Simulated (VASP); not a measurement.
# K2IBr (R-3m) in VASP: single point with PBE

Aim: the single point of K2IBr with PBE.

All numbers are computed with VASP 6.6.1; they aren't measurements. Logs are shortened: lines on timing, memory, paths and dates and some standing lists are left out, and cuts for length are marked.

### Step 1. The cell of the first run

Symmetry: R-3m, No. 166, trigonal system. Conventional cell: a = 4.908 Å, b = 4.908 Å, c = 24.088 Å, α = 90.00°, β = 90.00°, γ = 120.00°. K (site symmetry 3m) has 3 Br at 3.40 Å and 3 I at 3.55 Å within 4.5 Å. Within 4.5 Å of Br (site symmetry -3m) lie 6 K at 3.40 Å. I (site symmetry -3m) has 6 K at 3.55 Å within 4.7 Å.

### Step 2. Single point, PBE

The input, INCAR:

```
SYSTEM = K2IBr
PREC = Accurate
ENCUT = 520
EDIFF = 1E-6
ISMEAR = 0
SIGMA = 0.01
LREAL = .False.
LASPH = .True.
NELM = 60
ALGO = Normal
ISIF = 2
LWAVE = .False.
LCHARG = .False.
GGA = PE
NBANDS = 24
```

The input, KPOINTS:

```
Automatic mesh
0
Gamma
  6 6 6
  0 0 0
```

The input, POSCAR:

```
K2IBr
1.0
    2.4538605801      1.4167370665      8.0292610027
   -2.4538605801      1.4167370665      8.0292610027
    0.0000000000     -2.8334741330      8.0292610027
K Br I
2 1 1
Direct
    0.7556624659      0.7556624659      0.7556624659
    0.2443375341      0.2443375341      0.2443375341
    0.5000000000      0.5000000000      0.5000000000
    0.0000000000      0.0000000000      0.0000000000
```

Potentials or basis: VASP PAW PBE potentials, release 64 (K_sv, Br, I).

Started as:

```console
$ cat potpaw_PBE.64/K_sv/POTCAR potpaw_PBE.64/Br/POTCAR potpaw_PBE.64/I/POTCAR > POTCAR
$ mpirun -np 1 vasp_std > vasp.out
```

OUTCAR:

```text
SYSTEM = K2IBr
   PREC = Accurate
   ENCUT = 520
   EDIFF = 1E-6
   ISMEAR = 0
   LREAL = .False.
   LASPH = .True.
   NELM = 60
   ISIF = 2
   GGA = PE

 ion  position               nearest neighbor table
   1  0.756  0.756  0.756-   4 3.55   4 3.55   4 3.55
   2  0.244  0.244  0.244-   4 3.55   4 3.55   4 3.55
   3  0.500  0.500  0.500-
   4  0.000  0.000  0.000-   1 3.55   1 3.55   2 3.55   2 3.55   1 3.55   2 3.55

  LATTYP: Found a trigonal (rhomboedric) cell.
 ALAT       =     8.5145527135
 COS(alpha) =     0.8338860572

  Lattice vectors:

 A1 = (   2.4538605801,   1.4167370665,   8.0292610027)
 A2 = (  -2.4538605801,   1.4167370665,   8.0292610027)
 A3 = (   0.0000000000,  -2.8334741330,   8.0292610027)

Analysis of symmetry for initial positions (statically):
=====================================================================
 Subroutine PRICEL returns:
 Original cell was already a primitive cell.

 Routine SETGRP: Setting up the symmetry group for a
 trigonal (rhombohedral) supercell.

 Subroutine GETGRP returns: Found 12 space group operations
 (whereof 12 operations were pure point group operations)
 out of a pool of 12 trial point group operations.

The static configuration has the point symmetry D_3d.

Analysis of symmetry for dynamics (positions and initial velocities):
=====================================================================
 Subroutine PRICEL returns:
 Original cell was already a primitive cell.

 Routine SETGRP: Setting up the symmetry group for a
 trigonal (rhombohedral) supercell.

 Subroutine GETGRP returns: Found 12 space group operations
 (whereof 12 operations were pure point group operations)
 out of a pool of 12 trial point group operations.

The dynamic configuration has the point symmetry D_3d.

 Subroutine INISYM returns: Found 12 space group operations
 (whereof 12 operations are pure point group operations),
 and found     1 'primitive' translations

----------------------------------------------------------------------------------------

                                     Primitive cell

  volume of cell :     167.4812

  direct lattice vectors                    reciprocal lattice vectors
     2.453860580  1.416737067  8.029261003     0.203760558  0.117641213  0.041514821
    -2.453860580  1.416737067  8.029261003    -0.203760558  0.117641213  0.041514821
     0.000000000 -2.833474133  8.029261003     0.000000000 -0.235282426  0.041514821

  length of vectors
     8.514552714  8.514552714  8.514552714     0.238916931  0.238916931  0.238916931

  position of ions in fractional coordinates (direct lattice)
     0.755662466  0.755662466  0.755662466
     0.244337534  0.244337534  0.244337534
     0.500000000  0.500000000  0.500000000
     0.000000000  0.000000000  0.000000000

  ion indices of the primitive-cell ions
   primitive index   ion index
                 1           1
                 2           2
                 3           3
                 4           4

----------------------------------------------------------------------------------------

 KPOINTS: Automatic mesh

Automatic generation of k-mesh.
 Grid dimensions read from file:
 generate k-points for:    6    6    6

 Generating k-lattice:

  Cartesian coordinates                     Fractional coordinates (reciprocal lattice)
     0.033960093  0.019606869  0.006919137     0.166666667  0.000000000  0.000000000
    -0.033960093  0.019606869  0.006919137     0.000000000  0.166666667  0.000000000
     0.000000000 -0.039213738  0.006919137     0.000000000  0.000000000  0.166666667

  Length of vectors
     0.039819489  0.039819489  0.039819489

  Shift w.r.t. Gamma in fractional coordinates (k-lattice)
     0.000000000  0.000000000  0.000000000

 Subroutine IBZKPT returns following result:
 ===========================================

 Found     32 irreducible k-points:

 Following reciprocal coordinates:
            Coordinates               Weight
  0.000000  0.000000  0.000000      1.000000
  0.166667  0.000000 -0.000000      6.000000
  0.333333  0.000000  0.000000      6.000000
  0.500000  0.000000  0.000000      3.000000
  0.166667  0.166667 -0.000000      6.000000
  0.333333  0.166667  0.000000     12.000000
[... 16 lines left out ...]
  0.500000  0.500000  0.166667      6.000000
 -0.333333  0.500000  0.166667     12.000000
 [... further k-points ...]
   k-points           NKPTS =     32   k-points in BZ     NKDIM =     32   number of bands    NBANDS=     24
   number of dos      NEDOS =    301   number of ions     NIONS =      4
   total plane-waves  NPLWV = 262144
   dimension x,y,z NGX =    64 NGY =   64 NGZ =   64
   dimension x,y,z NGXF=   128 NGYF=  128 NGZF=  128
   ions per type =               2   1   1
   NGX,Y,Z   is equivalent  to a cutoff of  12.50, 12.50, 12.50 a.u.
   NGXF,Y,Z  is equivalent  to a cutoff of  24.99, 24.99, 24.99 a.u.
 SYSTEM =  K2IBr
   PREC   = accura    normal or accurate (medium, high low for compatibility)
   ISTART =      0    job   : 0-new  1-cont  2-samecut
   ICHARG =      2    charge: 1-file 2-atom 10-const
   ISPIN  =      1    spin polarized calculation?
   LNONCOLLINEAR =      F non collinear calculations
   LSORBIT =      F    spin-orbit coupling
   LASPH  =      T    aspherical Exc in radial PAW
   ENCUT  =  520.0 eV  38.22 Ry    6.18 a.u.  15.83 15.83 15.83*2*pi/ulx,y,z
   NELM   =     60;   NELMIN=  2; NELMDL= -5     # of ELM steps
   EDIFF  = 0.1E-05   stopping-criterion for ELM
   LREAL  =      F    real-space projection
   EDIFFG = 0.1E-04   stopping-criterion for IOM
   NSW    =      0    number of steps for IOM
   IBRION =     -1    ionic relax: 0-MD 1-quasi-New 2-CG
   NFREE  =      0    steps in history (QN), initial steepest desc. (CG)
   ISIF   =      2    stress and relaxation
   ISYM   =      2    0-nonsym 1-usesym 2-fastsym
   POTIM  = 0.5000    time-step for ionic-motion
   TEBEG  =    0.0;   TEEND  =   0.0 temperature during run
   PSTRESS=    0.0 pullay stress
   NELECT =      32.0000    total number of electrons
   NUPDOWN=      -1.0000    fix difference up-down
   EMIN   =  10.00;   EMAX   =-10.00  energy-range for DOS
   EFERMI =   0.00;   METHOD = LEGACY
   ISMEAR =     0;   SIGMA  =   0.01  broadening in eV -4-tet -1-fermi 0-gaus
   EFERMI_NEDOS =   21; number of points for ismear=-14 and -15
   IALGO  =     38    algorithm
   IMIX   =      4    mixing-type and parameters
     AMIX     =   0.40;   BMIX     =  1.00
     AMIX_MAG =   1.60;   BMIX_MAG =  1.00
  volume/ion in A,a.u.               =      41.87       282.55
  Fermi-wavevector in a.u.,A,eV,Ry     =   0.942908  1.781838 12.096617  0.889076
  Thomas-Fermi vector in A             =   2.070564
   LORBIT       =      0    0 simple, 1 ext, 2 COOP (PROOUT), +10 PAW based schemes
   GGA     = PE    functional components
   LHFCALC =     F    Hartree Fock is set to
   AEXX    =    0.0000 exact exchange contribution
   IVDW    =     0    specifies the selected vdW correction
   LEPSILON=     F    determine dielectric tensor
   LRPA    =     F    only Hartree local field effects (RPA)
 non-spin polarized calculation
 Gauss-broadening in eV      SIGMA  =   0.01
  energy-cutoff  :      520.00
  volume of cell :      167.48
 maximum number of plane-waves:      4536
   NGX = 31   NGY = 31   NGZ = 31

 number of electron      31.9999999 magnetization

 Free energy of the ion-electron system (eV)
  ---------------------------------------------------
  ext. energy  EPLUGINS =         0.00000000
  ---------------------------------------------------
  free energy    TOTEN  =       -11.76481281 eV

  energy without entropy =      -11.76481281  energy(sigma->0) =      -11.76481281

 E-fermi :  -0.8866     XC(G=0):  -7.0888

 val. band max:       -0.9372833859   @ k =   0.0000   0.0000   0.0000
 cond. band min:       2.8122979812   @ k =   0.0000   0.0000   0.0000
 fundamental gap:      3.7495813671
 Fermi energy:        -0.8866479763

 k-point     1 :       0.0000    0.0000    0.0000
  band No.  band energies     occupation
      1     -29.4952      2.00000
      2     -29.4922      2.00000
      3     -13.8325      2.00000
      4     -12.9766      2.00000
      5     -12.9766      2.00000
      6     -12.9732      2.00000
[... 16 lines left out ...]
     23       6.5229      0.00000
     24       6.5366      0.00000

 k-point     2 :       0.1667    0.0000   -0.0000
  band No.  band energies     occupation
      1     -29.4946      2.00000
      2     -29.4920      2.00000
      3     -13.8269      2.00000
      4     -13.0328      2.00000
      5     -12.9894      2.00000
      6     -12.9798      2.00000
[... 16 lines left out ...]
     23       6.6560      0.00000
     24       6.6934      0.00000

 k-point     3 :       0.3333    0.0000    0.0000
  band No.  band energies     occupation
      1     -29.4932      2.00000
      2     -29.4916      2.00000
      3     -13.8196      2.00000
      4     -13.0463      2.00000
      5     -13.0121      2.00000
      6     -12.9860      2.00000
[... 16 lines left out ...]
     23       7.1262      0.00000
     24       7.2311      0.00000

 k-point     4 :       0.5000    0.0000    0.0000
  band No.  band energies     occupation
      1     -29.4922      2.00000
      2     -29.4917      2.00000
      3     -13.8170      2.00000
      4     -13.0539      2.00000
      5     -13.0022      2.00000
      6     -12.9898      2.00000
[... 16 lines left out ...]
     23       7.3165      0.00000
     24       7.7150      0.00000

 k-point     5 :       0.1667    0.1667   -0.0000
  band No.  band energies     occupation
      1     -29.4945      2.00000
      2     -29.4920      2.00000
      3     -13.8268      2.00000
      4     -13.0390      2.00000
      5     -12.9859      2.00000
      6     -12.9812      2.00000
[... 451 lines left out ...]
 k-point    22 :      -0.1667    0.3333    0.1667
  band No.  band energies     occupation
      1     -29.4925      2.00000
      2     -29.4915      2.00000
      3     -13.8172      2.00000
      4     -13.0306      2.00000
      5     -13.0187      2.00000
      6     -13.0027      2.00000
[... 16 lines left out ...]
     23       7.1129      0.00000
     24       7.3156      0.00000

 k-point    23 :       0.5000    0.5000    0.1667
  band No.  band energies     occupation
      1     -29.4930      2.00000
      2     -29.4918      2.00000
      3     -13.8218      2.00000
      4     -13.0482      2.00000
      5     -12.9921      2.00000
      6     -12.9906      2.00000
[... 16 lines left out ...]
     23       7.2742      0.00000
     24       7.3014      0.00000

 k-point    24 :      -0.3333    0.5000    0.1667
  band No.  band energies     occupation
      1     -29.4923      2.00000
      2     -29.4917      2.00000
      3     -13.8177      2.00000
      4     -13.0502      2.00000
      5     -13.0058      2.00000
      6     -12.9900      2.00000
[... 16 lines left out ...]
     23       7.4830      0.00000
     24       7.6361      0.00000

 [... further k-points ...]

------------------------ aborting loop because EDIFF is reached ----------------------------------------

  FORCE on cell =-STRESS in cart. coord.  units (eV):
  Direction    XX          YY          ZZ          XY          YZ          ZX
  --------------------------------------------------------------------------------------
  -------------------------------------------------------------------------------------
  Total        0.0104992      0.0104992      0.0320370      0.0000000     -0.0000000      0.0000000
  in kB        0.1004384      0.1004384      0.3064764      0.0000000     -0.0000000      0.0000000
  external PRESSURE =       0.1691177 kB  Pullay stress =       0.0000000 kB

 VOLUME and BASIS-vectors are now :
 -----------------------------------------------------------------------------
  energy-cutoff  :      520.00
  volume of cell :      167.48
      direct lattice vectors                 reciprocal lattice vectors
     2.453860580  1.416737067  8.029261003     0.203760558  0.117641213  0.041514821
    -2.453860580  1.416737067  8.029261003    -0.203760558  0.117641213  0.041514821
     0.000000000 -2.833474133  8.029261003     0.000000000 -0.235282426  0.041514821

 POSITION                                       TOTAL-FORCE (eV/Angst)
 -----------------------------------------------------------------------------------
      0.00000      0.00000     18.20223         0.000000     -0.000000     -0.007010
      0.00000      0.00000      5.88555         0.000000     -0.000000      0.007010
      0.00000      0.00000     12.04389         0.000000     -0.000000      0.000000
      0.00000      0.00000      0.00000         0.000000      0.000000      0.000000
 -----------------------------------------------------------------------------------
    total drift:                                0.000000      0.000000      0.000000

  FREE ENERGIE OF THE ION-ELECTRON SYSTEM (eV)
  ---------------------------------------------------
  free  energy   TOTEN  =       -11.7648128128 eV

  energy  without entropy=      -11.7648128128  energy(sigma->0) =      -11.76481281
```

Run time: 5.1 min. Hardware: 1 thread of AMD EPYC 7R43 (Zen 3), shared host; peak memory 0.6 GiB.

Results:

- Free energy: -11.7648 eV
- Pressure: 0.0 GPa
- Largest force: 0.007 eV/Å
- Band gap on the k mesh: 3.75 eV, direct

Forces on the atoms (eV/Å):
```
K    0.000  0.000 -0.007
K    0.000  0.000  0.007
Br   0.000  0.000  0.000
I    0.000  0.000  0.000
```

Levels at points of the mesh, in eV from the valence-band top:
| k point | band 13 | band 14 | band 15 | band 16 | band 17 | band 18 | band 19 | band 20 |
| --- | --- | --- | --- | --- | --- | --- | --- | --- |
| (0.00, 0.00, 0.00) | -0.85 | -0.27 | 0.00 | 0.00 | 3.75 | 5.66 | 6.74 | 6.74 |
| (0.50, 0.00, 0.00) | -0.98 | -0.93 | -0.53 | -0.24 | 5.77 | 5.88 | 6.38 | 6.87 |
| (0.50, 0.50, 0.00) | -0.93 | -0.69 | -0.42 | -0.24 | 5.14 | 5.62 | 6.01 | 7.39 |
| (0.50, 0.50, 0.50) | -0.83 | -0.78 | -0.03 | -0.03 | 4.80 | 5.07 | 6.32 | 7.01 |

Caveat: spin-orbit coupling is left out, which moves the levels of the heavy elements. A k mesh can miss the band edges.
